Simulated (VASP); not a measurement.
VASP runs on CoAl (CsCl type) share one base input (PBE GGA, plane waves, VASP's PBE PAW potentials (set 64)) and change the settings named in each case.

POSCAR:
```
CoAl
1
    2.9372940000     0.0000000000     0.0000000000
    0.0000000000     2.7937010000     0.0000000000
    0.0000000000     0.0000000000     2.8296490000
Al Co
1 1
Direct
  0.5000000000   0.5000000000   0.5000000000
  0.0326610000   0.0000000000   0.0000000000
```

KPOINTS:
```
kpoints
0
gamma
  11 12 12
```

INCAR:
```
# general
SYSTEM  = CoAl
PREC    = Accurate
ENCUT   = 400   # plane-wave cut-off (eV)
LREAL   = .False.
LASPH   = .True.   # aspherical one-centre terms

# electronic loop
EDIFF   = 1E-6   # SCF stop (eV)
NELM    = 100
ALGO    = Normal
LMAXMIX = 4   # l cut-off of mixed one-centre charges

# smearing
ISMEAR  = 1   # Methfessel-Paxton
SIGMA   = 0.1

# functional
GGA     = PE   # PBE

# ions
ISIF    = 2   # forces and stress, cell fixed

# output
LWAVE   = .False.
LCHARG  = .False.
```

POTCAR, in this order: Al Co (PBE.64 set). Program: vasp_std.

| change | E(σ→0) (eV/atom) | pressure (GPa) |
|---|---|---|
| base run | -5.9704 | 0.46 |
| ENCUT = 520, POTCAR Al Co_pv (PBE.64 set) | -5.9704 | 0.84 |
| ENCUT = 800, POTCAR Al_sv_GW Co (PBE.64 set) | -5.9835 | 0.31 |
| ENCUT = 520, POTCAR Al_GW Co (PBE.64 set) | -5.9759 | 0.62 |
| ENCUT = 520, POTCAR Al Co_sv (PBE.64 set) | -5.9973 | -0.97 |
| ENCUT = 520 | -5.9702 | 0.75 |
| ENCUT = 800 | -5.9703 | 0.75 |
 Energies of different potentials or functionals have different zeros.  The base run's pressure lies -0.29 GPa from that at 800 eV (Pulay error).

Left out are runs that ran out of time, are held back, or changed the cell or the kind of run, fixed moments of cells without a moment, rows past the twelfth, gaps on odd meshes, pressures of charged cells and columns that move by less than the noise.

The compound is CoAl in the CsCl type structure. The cell was not relaxed at this level, it is distorted from the ideal structure. The run is not spin-polarised, so no magnetic state was tried.
